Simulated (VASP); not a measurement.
Method: r2SCAN meta-GGA, VASP's PBE PAW potentials (set 64) (plane waves; VASP).

Input for VASP

File KPOINTS:
```
Automatic mesh
0
Gamma
12 12 9
0 0 0
```

### INCAR
```
! general
SYSTEM =CuAu
PREC   =Accurate
ENCUT  =520   ! plane-wave cut-off (eV)
LREAL  =.FALSE.   ! projection in real space or not
LASPH  =.TRUE.

! electronic loop
EDIFF  =1E-6   ! SCF stop (eV)
NELM   =100
ALGO   =Normal   ! blocked Davidson
LMAXMIX=6   ! l cut-off of mixed one-centre charges
LMIXTAU=.TRUE.

! smearing
ISMEAR =1   ! Methfessel-Paxton
SIGMA  =0.1

! functional
METAGGA=R2SCAN

! ions
IBRION =2
NSW    =60   ! most ionic steps
ISIF   =3   ! ions, shape and volume
EDIFFG =-0.01

! output
LWAVE  =.FALSE.
LCHARG =.FALSE.
```

**POSCAR**
```
CuAu
1
    2.8000000000     0.0000000000     0.0000000000
    0.0000000000     2.8000000000     0.0000000000
    0.0000000000     0.0000000000     3.6700000000
Cu Au
1 1
Direct
  0.0000000000   0.0000000000   0.0000000000
  0.5000000000   0.5000000000   0.5000000000
```

POTCAR, in this order: Cu Au (PBE.64 set). Program: vasp_std.

Output of the run:

File OSZICAR:
```
       N       E                     dE             d eps       ncg     rms          rms(c)
DAV:   1     0.773652530560E+02    0.77365E+02   -0.11795E+04  4352   0.218E+03
DAV:   2    -0.628669498498E+02   -0.14023E+03   -0.13410E+03  4361   0.349E+02
DAV:   3    -0.677956361670E+02   -0.49287E+01   -0.48803E+01  5154   0.770E+01
DAV:   4    -0.678533423563E+02   -0.57706E-01   -0.57689E-01  4997   0.694E+00
DAV:   5    -0.678552113213E+02   -0.18690E-02   -0.18689E-02  6198   0.137E+00    0.121E+01
DAV:   6    -0.619767612356E+02    0.58785E+01   -0.13803E+01  4443   0.973E+01    0.687E+00
DAV:   7    -0.615669347001E+02    0.40983E+00   -0.38172E+00  4936   0.899E+01    0.616E+00
DAV:   8    -0.615235867563E+02    0.43348E-01   -0.21688E-01  6305   0.130E+01    0.319E+00
DAV:   9    -0.615285197546E+02   -0.49330E-02   -0.59118E-02  5301   0.419E+00    0.462E-01
DAV:  10    -0.615319105578E+02   -0.33908E-02   -0.17982E-02  4738   0.207E+00    0.925E-02
DAV:  11    -0.615334745645E+02   -0.15640E-02   -0.35684E-03  4719   0.101E+00    0.802E-02
DAV:  12    -0.615337916505E+02   -0.31709E-03   -0.87489E-04  5651   0.469E-01    0.611E-02
DAV:  13    -0.615337307520E+02    0.60898E-04   -0.22028E-04  5730   0.310E-01    0.119E-02
DAV:  14    -0.615337829237E+02   -0.52172E-04   -0.23950E-05  4517   0.738E-02    0.312E-03
DAV:  15    -0.615337847048E+02   -0.17812E-05   -0.17141E-06  4426   0.153E-02    0.133E-03
DAV:  16    -0.615337844559E+02    0.24891E-06   -0.72656E-07  2849   0.113E-02
   1 F= -.61533784E+02 E0= -.61533658E+02  d E =-.615338E+02
       N       E                     dE             d eps       ncg     rms          rms(c)
DAV:   1    -0.618536976100E+02   -0.31991E+00   -0.53924E+00  4385   0.499E+01    0.415E+00
DAV:   2    -0.616206712737E+02    0.23303E+00   -0.19609E+00  4286   0.466E+01    0.203E+00
DAV:   3    -0.615593841478E+02    0.61287E-01   -0.77803E-01  4449   0.296E+01    0.184E+00
DAV:   4    -0.615393879520E+02    0.19996E-01   -0.46141E-02  5413   0.810E+00    0.967E-01
DAV:   5    -0.615344031435E+02    0.49848E-02   -0.14310E-02  6053   0.416E+00    0.133E-01
DAV:   6    -0.615348758301E+02   -0.47269E-03   -0.28795E-03  6409   0.131E+00    0.291E-02
DAV:   7    -0.615350666070E+02   -0.19078E-03   -0.22482E-04  4640   0.147E-01    0.152E-02
DAV:   8    -0.615350896119E+02   -0.23005E-04   -0.48518E-05  4655   0.709E-02    0.758E-03
DAV:   9    -0.615350978792E+02   -0.82673E-05   -0.70969E-06  4786   0.291E-02    0.360E-03
DAV:  10    -0.615350977460E+02    0.13314E-06   -0.29158E-07  2632   0.130E-02
   2 F= -.61535098E+02 E0= -.61535015E+02  d E =-.131329E-02
       N       E                     dE             d eps       ncg     rms          rms(c)
DAV:   1    -0.616048270571E+02   -0.69729E-01   -0.10857E+00  4361   0.217E+01    0.200E+00
DAV:   2    -0.615662632504E+02    0.38564E-01   -0.53115E-01  4252   0.231E+01    0.125E+00
DAV:   3    -0.615409350362E+02    0.25328E-01   -0.18990E-01  4625   0.183E+01    0.712E-01
DAV:   4    -0.615383818370E+02    0.25532E-02   -0.92730E-03  6245   0.262E+00    0.419E-01
DAV:   5    -0.615375743221E+02    0.80751E-03   -0.21123E-03  6225   0.155E+00    0.518E-02
DAV:   6    -0.615377480995E+02   -0.17378E-03   -0.45939E-04  6318   0.436E-01    0.176E-02
DAV:   7    -0.615377794109E+02   -0.31311E-04   -0.55032E-05  4556   0.846E-02    0.101E-02
DAV:   8    -0.615377794519E+02   -0.40974E-07   -0.17714E-05  5362   0.524E-02    0.324E-03
DAV:   9    -0.615377855639E+02   -0.61121E-05   -0.40703E-06  4620   0.244E-02    0.148E-03
DAV:  10    -0.615377857026E+02   -0.13862E-06   -0.63092E-08  2289   0.437E-03
   3 F= -.61537786E+02 E0= -.61537770E+02  d E =-.400125E-02
       N       E                     dE             d eps       ncg     rms          rms(c)
DAV:   1    -0.615458079991E+02   -0.80224E-02   -0.35717E-01  4613   0.579E+00    0.534E-01
DAV:   2    -0.615406518565E+02    0.51561E-02   -0.52177E-03  6126   0.130E+00    0.311E-01
DAV:   3    -0.615394904147E+02    0.11614E-02   -0.33785E-03  5792   0.122E+00    0.886E-02
DAV:   4    -0.615397925348E+02   -0.30212E-03   -0.96046E-04  5447   0.915E-01    0.537E-02
DAV:   5    -0.615397528545E+02    0.39680E-04   -0.12719E-04  5886   0.378E-01    0.266E-02
DAV:   6    -0.615397470750E+02    0.57795E-05   -0.92159E-05  4565   0.913E-02    0.125E-02
DAV:   7    -0.615397817135E+02   -0.34639E-04   -0.21598E-05  4452   0.460E-02    0.238E-03
DAV:   8    -0.615397821899E+02   -0.47642E-06   -0.77153E-07  3417   0.101E-02
   4 F= -.61539782E+02 E0= -.61539736E+02  d E =-.199649E-02
       N       E                     dE             d eps       ncg     rms          rms(c)
DAV:   1    -0.615967078778E+02   -0.56926E-01   -0.32536E+00  4592   0.175E+01    0.161E+00
DAV:   2    -0.615508922914E+02    0.45816E-01   -0.46456E-02  6105   0.364E+00    0.929E-01
DAV:   3    -0.615391566066E+02    0.11736E-01   -0.28157E-02  5346   0.295E+00    0.178E-01
DAV:   4    -0.615418526883E+02   -0.26961E-02   -0.74416E-03  4565   0.981E-01    0.895E-02
DAV:   5    -0.615429409313E+02   -0.10882E-02   -0.14991E-03  4990   0.625E-01    0.822E-02
DAV:   6    -0.615427475641E+02    0.19337E-03   -0.20927E-04  5566   0.366E-01    0.361E-02
DAV:   7    -0.615429948871E+02   -0.24732E-03   -0.16536E-04  4538   0.149E-01    0.756E-03
DAV:   8    -0.615429978041E+02   -0.29170E-05   -0.79974E-06  5092   0.292E-02    0.323E-03
DAV:   9    -0.615429964483E+02    0.13558E-05   -0.20338E-06  3929   0.174E-02    0.215E-03
DAV:  10    -0.615429975476E+02   -0.10993E-05   -0.10349E-06  3172   0.143E-02    0.627E-04
DAV:  11    -0.615429975661E+02   -0.18522E-07   -0.55059E-08  2177   0.424E-03
   5 F= -.61542998E+02 E0= -.61543013E+02  d E =-.521186E-02
       N       E                     dE             d eps       ncg     rms          rms(c)
DAV:   1    -0.617591095625E+02   -0.21611E+00   -0.13448E+01  4536   0.355E+01    0.327E+00
DAV:   2    -0.615764373882E+02    0.18267E+00   -0.19980E-01  5768   0.710E+00    0.187E+00
DAV:   3    -0.615346966583E+02    0.41741E-01   -0.13229E-01  6020   0.903E+00    0.708E-01
DAV:   4    -0.615423374063E+02   -0.76407E-02   -0.42668E-02  5493   0.689E+00    0.274E-01
DAV:   5    -0.615416103664E+02    0.72704E-03   -0.42404E-03  6407   0.168E+00    0.158E-01
DAV:   6    -0.615412244099E+02    0.38596E-03   -0.24891E-03  4607   0.476E-01    0.643E-02
DAV:   7    -0.615423191937E+02   -0.10948E-02   -0.81452E-04  4516   0.281E-01    0.190E-02
DAV:   8    -0.615423281887E+02   -0.89950E-05   -0.27160E-05  5080   0.877E-02    0.697E-03
DAV:   9    -0.615423251989E+02    0.29899E-05   -0.62912E-06  4778   0.378E-02    0.308E-03
DAV:  10    -0.615423279861E+02   -0.27872E-05   -0.37908E-06  4326   0.256E-02    0.856E-04
DAV:  11    -0.615423281146E+02   -0.12854E-06   -0.15021E-07  2240   0.475E-03
   6 F= -.61542328E+02 E0= -.61542242E+02  d E =-.454241E-02
       N       E                     dE             d eps       ncg     rms          rms(c)
DAV:   1    -0.616395363943E+02   -0.97208E-01   -0.55343E+00  4594   0.232E+01    0.214E+00
DAV:   2    -0.615571867939E+02    0.82350E-01   -0.96514E-02  5656   0.564E+00    0.120E+00
DAV:   3    -0.615468616287E+02    0.10325E-01   -0.70262E-02  5956   0.770E+00    0.724E-01
DAV:   4    -0.615431305840E+02    0.37310E-02   -0.25682E-02  5222   0.624E+00    0.182E-01
DAV:   5    -0.615427658407E+02    0.36474E-03   -0.26035E-03  5408   0.681E-01    0.965E-02
DAV:   6    -0.615428156757E+02   -0.49835E-04   -0.15078E-03  4678   0.400E-01    0.512E-02
DAV:   7    -0.615432769115E+02   -0.46124E-03   -0.35280E-04  4424   0.180E-01    0.149E-02
DAV:   8    -0.615432821722E+02   -0.52607E-05   -0.16599E-05  5285   0.891E-02    0.499E-03
DAV:   9    -0.615432815876E+02    0.58458E-06   -0.42103E-06  4536   0.305E-02
   7 F= -.61543282E+02 E0= -.61542993E+02  d E =-.549589E-02
```

**OUTCAR**
```
------------------------ aborting loop because EDIFF is reached ----------------------------------------
  FORCE on cell =-STRESS in cart. coord.  units (eV):
  Direction    XX          YY          ZZ          XY          YZ          ZX
  --------------------------------------------------------------------------------------
  Total       -0.0112627     -0.0112627      0.0067987      0.0000000     -0.0000000      0.0000000
  in kB       -0.6196160     -0.6196160      0.3740308      0.0000000     -0.0000000      0.0000000
  external PRESSURE =      -0.2884004 kB  Pullay stress =       0.0000000 kB
  volume of cell :       29.12
      direct lattice vectors                 reciprocal lattice vectors
     2.871985787  0.000000000  0.000000000     0.348191138  0.000000000 -0.000000000
     0.000000000  2.871985787  0.000000000     0.000000000  0.348191138 -0.000000000
     0.000000000  0.000000000  3.530742236     0.000000000 -0.000000000  0.283226566
 POSITION                                       TOTAL-FORCE (eV/Angst)
 -----------------------------------------------------------------------------------
      0.00000      0.00000      0.00000         0.000000      0.000000      0.000000
      1.43599      1.43599      1.76537        -0.000000     -0.000000      0.000000
 -----------------------------------------------------------------------------------
    total drift:                                0.000000      0.000000     -0.000000
  FREE ENERGIE OF THE ION-ELECTRON SYSTEM (eV)
  ---------------------------------------------------
  free  energy   TOTEN  =       -61.5432815876 eV

  energy  without entropy=      -61.5424159940  energy(sigma->0) =      -61.54299306

 reached required accuracy - stopping structural energy minimisation
```
(Selected blocks of OUTCAR.)

**CONTCAR**
```
CuAu
   1.00000000000000
     2.8719857866732665    0.0000000000000000    0.0000000000000000
     0.0000000000000000    2.8719857866732665    0.0000000000000000
     0.0000000000000001    0.0000000000000000    3.5307422355067808
  Cu              Au
     1     1
Direct
     0.0000000000000000    0.0000000000000000    0.0000000000000000
     0.5000000000000000    0.5000000000000000    0.5000000000000000
```

OUTCAR:
```
 val. band max:        8.4886980393   @ k =   0.3333   0.2500   0.4444

 cond. band min:       8.5249485944   @ k =   0.5000   0.2500   0.1111


 Fermi energy:         8.4922771366

 k-point     1 :       0.0000    0.0000    0.0000
  band No.  band energies     occupation
      1      -1.4540      2.00000
      2       1.7965      2.00000
      3       1.9392      2.00000
      4       4.2332      2.00000
      5       4.2332      2.00000
      6       5.1287      2.00000
      7       5.7519      2.00000
      8       6.3554      2.00000
      9       6.7599      2.00000
     10       6.9822      2.00000
     11       6.9822      2.00000
     12      11.8272      0.00000
     13      18.2524      0.00000
     14      18.2890      0.00000
     15      18.2890      0.00000

 k-point     2 :       0.0833    0.0000    0.0000
  band No.  band energies     occupation
      1      -1.2940      2.00000
      2       1.8748      2.00000
      3       2.0231      2.00000
      4       4.1547      2.00000
      5       4.2710      2.00000
      6       5.0685      2.00000
      7       5.7726      2.00000
      8       6.3406      2.00000
      9       6.6868      2.00000
     10       6.7874      2.00000
     11       6.9458      2.00000
     12      12.2357      0.00000
     13      16.9543      0.00000
     14      18.5700      0.00000
     15      18.5857      0.00000

 k-point     3 :       0.1667    0.0000    0.0000
  band No.  band energies     occupation
      1      -0.8337      2.00000
      2       2.0454      2.00000
      3       2.3178      2.00000
      4       3.9339      2.00000
      5       4.3804      2.00000
      6       4.8997      2.00000
      7       5.8059      2.00000
      8       6.3235      2.00000
      9       6.3805      2.00000
     10       6.5082      2.00000
     11       6.8400      2.00000
     12      13.2766      0.00000
     13      14.8803      0.00000
     14      18.6423      0.00000
     15      19.3667      0.00000
...
```

Unless said otherwise, spin-orbit coupling is left out, though it shifts the bands of the heavy elements here.

The compound is CuAu in the L1_0 structure. This run relaxes it. Symmetry was kept, so distortions that lower it aren't found.
